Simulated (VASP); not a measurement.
Method: PBE GGA, VASP's PBE PAW potentials (set 64) (plane waves; VASP 6.6.1).

VASP ran on this input.

File POSCAR:
```
PbI2
1
    2.3392206348    -4.0516491602     0.0233922063
    2.3392206348     4.0516491602     0.0233922063
    0.0767083644     0.0000000000     7.6708364372
Pb I
1 2
Direct
  0.0000000000   0.0000000000   0.0000000000
  0.3333330000   0.6666670000   0.2424428364
  0.6666670000   0.3333330000   0.7575571636
```

**KPOINTS**
```
Automatic mesh
0
G
 6 6 4
```

INCAR:
```
! general
SYSTEM  = PbI2
PREC    = Accurate
ENCUT   = 480
LREAL   = .FALSE.   ! projection in real space or not
LASPH   = .TRUE.   ! aspherical one-centre terms

! electronic loop
EDIFF   = 1E-7   ! SCF stop (eV)
NELM    = 100   ! most electronic steps
ALGO    = Normal   ! blocked Davidson
LMAXMIX = 4   ! l cut-off of mixed one-centre charges

! smearing
ISMEAR  = 0
SIGMA   = 0.05

! functional
GGA     = PE   ! PBE

! ions
ISIF    = 2   ! forces and stress, cell fixed

! output
LWAVE   = .FALSE.
LCHARG  = .FALSE.
```

POTCAR, in this order: Pb_d I (PBE.64 set). Program: vasp_std.

What VASP printed:

**OSZICAR**
```
       N       E                     dE             d eps       ncg     rms          rms(c)
DAV:   1     0.226059820977E+03    0.22606E+03   -0.11167E+04  2736   0.125E+03
DAV:   2     0.117845803618E+02   -0.21428E+03   -0.20933E+03  3280   0.311E+02
DAV:   3    -0.817619751636E+01   -0.19961E+02   -0.19782E+02  3478   0.105E+02
DAV:   4    -0.883862612132E+01   -0.66243E+00   -0.66175E+00  3700   0.249E+01
DAV:   5    -0.884957334505E+01   -0.10947E-01   -0.10946E-01  3464   0.261E+00    0.314E+00
DAV:   6    -0.862228473204E+01    0.22729E+00   -0.57435E-01  3420   0.524E+00    0.213E+00
DAV:   7    -0.861464965643E+01    0.76351E-02   -0.21557E-01  3302   0.237E+00    0.111E+00
DAV:   8    -0.861779274870E+01   -0.31431E-02   -0.27403E-02  2808   0.158E+00    0.221E-01
DAV:   9    -0.861770919876E+01    0.83550E-04   -0.43922E-03  2972   0.533E-01    0.958E-02
DAV:  10    -0.861787145350E+01   -0.16225E-03   -0.51552E-04  2922   0.183E-01    0.333E-02
DAV:  11    -0.861790255006E+01   -0.31097E-04   -0.73448E-05  3092   0.515E-02    0.139E-02
DAV:  12    -0.861790276075E+01   -0.21069E-06   -0.15426E-05  3304   0.234E-02    0.542E-03
DAV:  13    -0.861790297641E+01   -0.21566E-06   -0.14036E-06  3006   0.655E-03    0.338E-03
DAV:  14    -0.861790294975E+01    0.26660E-07   -0.37513E-07  2434   0.395E-03
   1 F= -.86179029E+01 E0= -.86179029E+01  d E =-.202048E-16
```

### OUTCAR
```
------------------------ aborting loop because EDIFF is reached ----------------------------------------
  FORCE on cell =-STRESS in cart. coord.  units (eV):
  Direction    XX          YY          ZZ          XY          YZ          ZX
  --------------------------------------------------------------------------------------
  Total       -0.0203826     -0.0317687     -0.0009103     -0.1663810      0.0096067     -0.3150509
  in kB       -0.2246150     -0.3500888     -0.0100313     -1.8335049      0.1058655     -3.4718343
  external PRESSURE =      -0.1949117 kB  Pullay stress =       0.0000000 kB
  volume of cell :      145.39
      direct lattice vectors                 reciprocal lattice vectors
     2.339220635 -4.051649160  0.023392206     0.213767781 -0.123406539 -0.002137678
     2.339220635  4.051649160  0.023392206     0.213767781  0.123406539 -0.002137678
     0.076708364  0.000000000  7.670836437    -0.001303769  0.000000000  0.130376918
  FREE ENERGIE OF THE ION-ELECTRON SYSTEM (eV)
  ---------------------------------------------------
  free  energy   TOTEN  =        -8.6179029498 eV

  energy  without entropy=       -8.6179029498  energy(sigma->0) =       -8.61790295
```
(Selected blocks of OUTCAR.)

**OUTCAR**
```
 val. band max:        1.1628680517   @ k =  -0.1667   0.1667   0.2500

 cond. band min:       3.5805544083   @ k =   0.0000   0.0000   0.5000


 Fermi energy:         1.4437534908

 k-point     1 :       0.0000    0.0000    0.0000
  band No.  band energies     occupation
      1     -14.7619      2.00000
      2     -14.7578      2.00000
      3     -14.7546      2.00000
      4     -14.7462      2.00000
      5     -14.7440      2.00000
      6     -10.4666      2.00000
      7      -9.9345      2.00000
      8      -5.3949      2.00000
      9       0.3743      2.00000
     10       0.4612      2.00000
     11       0.4659      2.00000
     12       0.5966      2.00000
     13       0.6007      2.00000
     14       0.6026      2.00000
     15       3.7253      0.00000
     16       4.5554      0.00000
     17       4.6759      0.00000
     18       7.2831      0.00000

 k-point     2 :       0.1667    0.0000   -0.0000
  band No.  band energies     occupation
      1     -14.7653      2.00000
      2     -14.7596      2.00000
      3     -14.7541      2.00000
      4     -14.7460      2.00000
      5     -14.7421      2.00000
      6     -10.3638      2.00000
      7      -9.8857      2.00000
      8      -5.5023      2.00000
      9      -0.5093      2.00000
     10       0.0406      2.00000
     11       0.1245      2.00000
     12       0.6446      2.00000
     13       0.6981      2.00000
     14       1.1031      2.00000
     15       4.1171      0.00000
     16       4.6490      0.00000
     17       4.7779      0.00000
     18       7.8637      0.00000

 k-point     3 :      -0.0000   -0.1667    0.0000
  band No.  band energies     occupation
      1     -14.7687      2.00000
      2     -14.7554      2.00000
      3     -14.7528      2.00000
      4     -14.7453      2.00000
      5     -14.7447      2.00000
      6     -10.3649      2.00000
      7      -9.8891      2.00000
      8      -5.4916      2.00000
      9      -0.4392      2.00000
...
```

Without a dispersion term in the relaxation, distances and binding between the weakly bound layers, chains or molecules are unreliable, and so is what depends on them. Unless said otherwise, spin-orbit coupling is left out, though it shifts the bands of the heavy elements here.

The compound is PbI2 in the 1T layered structure. This cell was strained or had an atom moved on purpose.
